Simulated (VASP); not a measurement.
# AlIr in VASP: relaxation of the atoms with PBEsol

Aim: the relaxation of the atoms of AlIr with PBEsol.

Program: VASP 6.6.1. These are calculated values, not measurements. Logs are shortened: lines on timing, memory, paths and dates and some standing lists are left out, and cuts for length are marked.

## (1) The structure

The cell holds a slab with vacuum, 8 atoms: a = 2.970 Å, b = 4.200 Å, c = 20.300 Å, α = 90.00°, β = 90.00°, γ = 90.00°.

The cell was built by a generator and needn't be a form met in nature.

## (2) Relaxation of the atoms, PBEsol

INCAR

```
SYSTEM = AlIr
ALGO = Normal
DIPOL = 0.5 0.5 0.500
EDIFF = 1E-6
EDIFFG = -0.01
ENCUT = 520
GGA = PS
IBRION = 2
IDIPOL = 3
ISIF = 2
ISMEAR = 1
KPAR = 2
LASPH = .TRUE.
LCHARG = .FALSE.
LDIPOL = .TRUE.
LREAL = .FALSE.
LWAVE = .FALSE.
NELM = 120
NSW = 90
PREC = Accurate
SIGMA = 0.1
```

KPOINTS

```
k-points
0
G
  13 9 1
  0 0 0
```

POSCAR

```
AlIr
1.0
    2.9700000000      0.0000000000      0.0000000000
    0.0000000000      4.2002143000      0.0000000000
    0.0000000000      0.0000000000     20.3003000000
Ir Al
4 4
Direct
    0.0000000000      0.0000000000      0.3448224900
    0.0000000000      0.5000000000      0.4482741600
    0.0000000000      0.0000000000      0.5517258400
    0.0000000000      0.5000000000      0.6551775100
    0.5000000000      0.5000000000      0.3448224900
    0.5000000000      0.0000000000      0.4482741600
    0.5000000000      0.5000000000      0.5517258400
    0.5000000000      0.0000000000      0.6551775100
```

Potentials or basis: VASP PAW PBE potentials, release 64 (Ir, Al).

Command:

```bash
$ cat potpaw_PBE.64/Ir/POTCAR potpaw_PBE.64/Al/POTCAR > POTCAR
$ mpirun -np 2 vasp_std > vasp.out
```

OUTCAR:

```text
SYSTEM = AlIr
   EDIFF = 1E-6
   EDIFFG = -0.01
   ENCUT = 520
   GGA = PS
   IBRION = 2
   ISIF = 2
   ISMEAR = 1
   LASPH = .TRUE.
   LREAL = .FALSE.
   NELM = 120
   NSW = 90
   PREC = Accurate

 ion  position               nearest neighbor table
   1  0.000  0.000  0.345-   6 2.57   6 2.57   5 2.57   5 2.57   5 2.57   5 2.57   2 2.97   2 2.97

   2  0.000  0.500  0.448-   5 2.57   5 2.57   7 2.57   7 2.57   6 2.57   6 2.57   6 2.57   6 2.57
                             1 2.97   1 2.97   3 2.97   3 2.97
   3  0.000  0.000  0.552-   8 2.57   8 2.57   6 2.57   6 2.57   7 2.57   7 2.57   7 2.57   7 2.57
                             4 2.97   4 2.97   2 2.97   2 2.97
   4  0.000  0.500  0.655-   7 2.57   7 2.57   8 2.57   8 2.57   8 2.57   8 2.57   3 2.97   3 2.97

   5  0.500  0.500  0.345-   2 2.57   2 2.57   1 2.57   1 2.57   1 2.57   1 2.57   6 2.97   6 2.97

   6  0.500  0.000  0.448-   1 2.57   1 2.57   3 2.57   3 2.57   2 2.57   2 2.57   2 2.57   2 2.57
                             5 2.97   5 2.97   7 2.97   7 2.97
   7  0.500  0.500  0.552-   4 2.57   4 2.57   2 2.57   2 2.57   3 2.57   3 2.57   3 2.57   3 2.57
                             8 2.97   8 2.97   6 2.97   6 2.97
   8  0.500  0.000  0.655-   3 2.57   3 2.57   4 2.57   4 2.57   4 2.57   4 2.57   7 2.97   7 2.97

  LATTYP: Found a simple orthorhombic cell.
 ALAT       =     2.9700000000
 B/A-ratio  =     1.4142135690
 C/A-ratio  =     6.8351178451

  Lattice vectors:

 A1 = (   2.9700000000,   0.0000000000,   0.0000000000)
 A2 = (   0.0000000000,   4.2002143000,   0.0000000000)
 A3 = (   0.0000000000,   0.0000000000,  20.3003000000)

Analysis of symmetry for initial positions (statically):
=====================================================================
 Subroutine PRICEL returns:
 Original cell was already a primitive cell.

 Routine SETGRP: Setting up the symmetry group for a
 simple orthorhombic supercell.

 Subroutine GETGRP returns: Found  8 space group operations
 (whereof  4 operations were pure point group operations)
 out of a pool of  8 trial point group operations.

The static configuration has the point symmetry C_2v.
 The point group associated with its full space group is D_2h.

Analysis of symmetry for dynamics (positions and initial velocities):
=====================================================================
 Subroutine PRICEL returns:
 Original cell was already a primitive cell.

 Routine SETGRP: Setting up the symmetry group for a
 simple orthorhombic supercell.

 Subroutine GETGRP returns: Found  8 space group operations
 (whereof  4 operations were pure point group operations)
 out of a pool of  8 trial point group operations.

The dynamic configuration has the point symmetry C_2v.
 The point group associated with its full space group is D_2h.

 Subroutine INISYM returns: Found  8 space group operations
 (whereof  4 operations are pure point group operations),
 and found     1 'primitive' translations

----------------------------------------------------------------------------------------

                                     Primitive cell

  volume of cell :     253.2389

  direct lattice vectors                    reciprocal lattice vectors
     2.970000000  0.000000000  0.000000000     0.336700337  0.000000000  0.000000000
     0.000000000  4.200214300  0.000000000     0.000000000  0.238083090  0.000000000
     0.000000000  0.000000000 20.300300000     0.000000000  0.000000000  0.049260356

  length of vectors
     2.970000000  4.200214300 20.300300000     0.336700337  0.238083090  0.049260356

  position of ions in fractional coordinates (direct lattice)
     0.000000000  0.000000000  0.344822490
     0.000000000  0.500000000  0.448274160
     0.000000000  0.000000000  0.551725840
     0.000000000  0.500000000  0.655177510
     0.500000000  0.500000000  0.344822490
     0.500000000  0.000000000  0.448274160
     0.500000000  0.500000000  0.551725840
     0.500000000  0.000000000  0.655177510

  ion indices of the primitive-cell ions
   primitive index   ion index
                 1           1
                 2           2
[... 76 lines left out ...]
   ENCUT  =  520.0 eV  38.22 Ry    6.18 a.u.   5.52  7.81 37.75*2*pi/ulx,y,z
   NELM   =    120;   NELMIN=  2; NELMDL= -5     # of ELM steps
   EDIFF  = 0.1E-05   stopping-criterion for ELM
   LREAL  =      F    real-space projection
   EDIFFG = -.1E-01   stopping-criterion for IOM
   NSW    =     90    number of steps for IOM
   IBRION =      2    ionic relax: 0-MD 1-quasi-New 2-CG
   NFREE  =      1    steps in history (QN), initial steepest desc. (CG)
   ISIF   =      2    stress and relaxation
   ISYM   =      2    0-nonsym 1-usesym 2-fastsym
   POTIM  = 0.5000    time-step for ionic-motion
   TEBEG  =    0.0;   TEEND  =   0.0 temperature during run
   PSTRESS=    0.0 pullay stress
   NELECT =      48.0000    total number of electrons
   NUPDOWN=      -1.0000    fix difference up-down
   EMIN   =  10.00;   EMAX   =-10.00  energy-range for DOS
   EFERMI =   0.00;   METHOD = LEGACY
   ISMEAR =     1;   SIGMA  =   0.10  broadening in eV -4-tet -1-fermi 0-gaus
   EFERMI_NEDOS =   21; number of points for ismear=-14 and -15
   IALGO  =     38    algorithm
   IMIX   =      4    mixing-type and parameters
     AMIX     =   0.40;   BMIX     =  1.00
     AMIX_MAG =   1.60;   BMIX_MAG =  1.00
  volume/ion in A,a.u.               =      31.65       213.62
  Fermi-wavevector in a.u.,A,eV,Ry     =   0.940398  1.777095 12.032296  0.884349
  Thomas-Fermi vector in A             =   2.067806
   LORBIT       =      0    0 simple, 1 ext, 2 COOP (PROOUT), +10 PAW based schemes
   GGA     = PS    functional components
   LHFCALC =     F    Hartree Fock is set to
   AEXX    =    0.0000 exact exchange contribution
   IVDW    =     0    specifies the selected vdW correction
   LEPSILON=     F    determine dielectric tensor
   LRPA    =     F    only Hartree local field effects (RPA)
 conjugate gradient relaxation of ions
 non-spin polarized calculation
 Methfessel and Paxton  Order N= 1 SIGMA  =   0.10
  energy-cutoff  :      520.00
  volume of cell :      253.24
 maximum number of plane-waves:      6883
 NGX is ok and might be reduce to    24
   NGX = 11   NGY = 15   NGZ = 75

--------------------------------------- Ionic step        1  -------------------------------------------

 number of electron      47.9999999 magnetization

 Free energy of the ion-electron system (eV)
  ---------------------------------------------------
  ext. energy  EPLUGINS =         0.00000000
  ---------------------------------------------------
  free energy    TOTEN  =       -59.57332562 eV

  energy without entropy =      -59.57443745  energy(sigma->0) =      -59.57369623

------------------------ aborting loop because EDIFF is reached ----------------------------------------

  FORCE on cell =-STRESS in cart. coord.  units (eV):
  Direction    XX          YY          ZZ          XY          YZ          ZX
  --------------------------------------------------------------------------------------
  -------------------------------------------------------------------------------------
  Total       -5.7065115     -1.3351230      0.8536249      0.0000000      0.0000000      0.0000000
  in kB      -36.1036346     -8.4469810      5.4006655      0.0000000      0.0000000      0.0000000
  external PRESSURE =     -13.0499834 kB  Pullay stress =       0.0000000 kB
[... 107 lines left out ...]
  FREE ENERGIE OF THE ION-ELECTRON SYSTEM (eV)
  ---------------------------------------------------
  free  energy   TOTEN  =       -59.8202393487 eV

  energy  without entropy=      -59.8229289764  energy(sigma->0) =      -59.82113589

[... ionic steps 4 to 9 ...]

--------------------------------------- Ionic step       10  -------------------------------------------

 number of electron      48.0000000 magnetization

------------------------ aborting loop because EDIFF is reached ----------------------------------------
[... 37 lines left out ...]
--------------------------------------- Ionic step       11  -------------------------------------------

 number of electron      48.0000000 magnetization

 dipolmoment           0.000000      0.000000      0.000000 electrons x Angstroem

------------------------ aborting loop because EDIFF is reached ----------------------------------------

  FORCE on cell =-STRESS in cart. coord.  units (eV):
  Direction    XX          YY          ZZ          XY          YZ          ZX
  --------------------------------------------------------------------------------------
  -------------------------------------------------------------------------------------
  Total       -6.6911867     -3.1507871      0.0448648      0.0000000      0.0000000      0.0000000
  in kB      -42.3334217    -19.9342220      0.2838479      0.0000000      0.0000000      0.0000000
  external PRESSURE =     -20.6612653 kB  Pullay stress =       0.0000000 kB
[... 29 lines left out ...]
--------------------------------------- Ionic step       12  -------------------------------------------

 number of electron      48.0000000 magnetization

 dipolmoment           0.000000      0.000000     -0.000000 electrons x Angstroem

 Free energy of the ion-electron system (eV)
  ---------------------------------------------------
  ext. energy  EPLUGINS =         0.00000000
  ---------------------------------------------------
  free energy    TOTEN  =       -59.84845070 eV

  energy without entropy =      -59.84977231  energy(sigma->0) =      -59.84889124

 E-fermi :   1.2170     XC(G=0):  -6.3675

 val. band max:        1.2060233189   @ k =   0.2308   0.0000   0.0000
 cond. band min:       1.2367853597   @ k =   0.1538   0.0000   0.0000
 fundamental gap:      0.0307620408
 Fermi energy:         1.2169773255

 k-point     1 :       0.0000    0.0000    0.0000
  band No.  band energies     occupation
      1      -9.6956      2.00000
      2      -8.1668      2.00000
      3      -6.4465      2.00000
      4      -5.8454      2.00000
      5      -3.7930      2.00000
      6      -3.7581      2.00000
[... 757 lines left out ...]
     28       3.7703      0.00000
     29       4.2741      0.00000

 [... further k-points ...]

------------------------ aborting loop because EDIFF is reached ----------------------------------------

 vacuum level on the upper side and lower side of the slab       (xc-potential included)        -0.220        -0.220

  FORCE on cell =-STRESS in cart. coord.  units (eV):
  Direction    XX          YY          ZZ          XY          YZ          ZX
  --------------------------------------------------------------------------------------
  -------------------------------------------------------------------------------------
  Total       -6.7088516     -3.1702616      0.0055051      0.0000000      0.0000000      0.0000000
  in kB      -42.4451830    -20.0574323      0.0348291      0.0000000      0.0000000      0.0000000
  external PRESSURE =     -20.8225954 kB  Pullay stress =       0.0000000 kB
[... 23 lines left out ...]
  FREE ENERGIE OF THE ION-ELECTRON SYSTEM (eV)
  ---------------------------------------------------
  free  energy   TOTEN  =       -59.8484507041 eV

  energy  without entropy=      -59.8497723149  energy(sigma->0) =      -59.84889124

 reached required accuracy - stopping structural energy minimisation

 vacuum level on the upper side and lower side of the slab         6.143         6.143
```

It took 6.7 min on 2 MPI ranks of AMD EPYC 9R45 (Zen 5), shared host; peak memory 0.48 GiB.

Results:

| Property | Result |
| --- | --- |
| Free energy | -59.8485 eV |
| Energy gained by relaxing | 34.4 meV/atom |
| Ionic steps | 12 |
| Largest force after relaxing | 0.006 eV/Å |
| Band gap on the k mesh | none (metal or under the smearing width) |

Forces on the atoms (eV/Å):
```
Ir   0.000  0.000  0.000
Ir   0.000  0.000  0.004
Ir   0.000  0.000 -0.004
Ir   0.000  0.000  0.000
Al   0.000  0.000 -0.003
Al   0.000  0.000 -0.006
Al   0.000  0.000  0.006
Al   0.000  0.000  0.003
```

Step by step:
```tsv
step	energy change (eV)	largest force (eV/Å)	pressure (GPa)
1	0.0000	1.1702	-1.30
2	-0.2259	0.5340	-1.23
3	-0.2469	0.3035	-1.10
4	-0.2602	0.2056	-1.37
5	-0.2628	0.2829	-1.55
6	-0.2720	0.1312	-1.79
7	-0.2750	0.0294	-2.03
8	-0.2750	0.0270	-2.03
9	-0.2751	0.0107	-2.06
10	-0.2751	0.0131	-2.07
11	-0.2751	0.0124	-2.07
12	-0.2751	0.0058	-2.08
```

Final structure:
```cif
data_structure
_symmetry_space_group_name_H-M 'P 1'
_symmetry_Int_Tables_number 1
_cell_length_a 2.9700
_cell_length_b 4.2002
_cell_length_c 20.3003
_cell_angle_alpha 90.000
_cell_angle_beta 90.000
_cell_angle_gamma 90.000
_cell_volume 253.24
loop_
_atom_site_label
_atom_site_type_symbol
_atom_site_fract_x
_atom_site_fract_y
_atom_site_fract_z
_atom_site_occupancy
Ir1 Ir 0.00000 0.00000 0.34785 1
Ir2 Ir 0.00000 0.50000 0.44956 1
Ir3 Ir 0.00000 0.00000 0.55044 1
Ir4 Ir 0.00000 0.50000 0.65215 1
Al1 Al 0.50000 0.50000 0.33725 1
Al2 Al 0.50000 0.00000 0.44694 1
Al3 Al 0.50000 0.50000 0.55306 1
Al4 Al 0.50000 0.00000 0.66275 1
```

Caveat: the PAW data sets were made with another functional, which shifts forces and pressure a little. The run has no spin-orbit coupling, so splittings on Ir are missing.
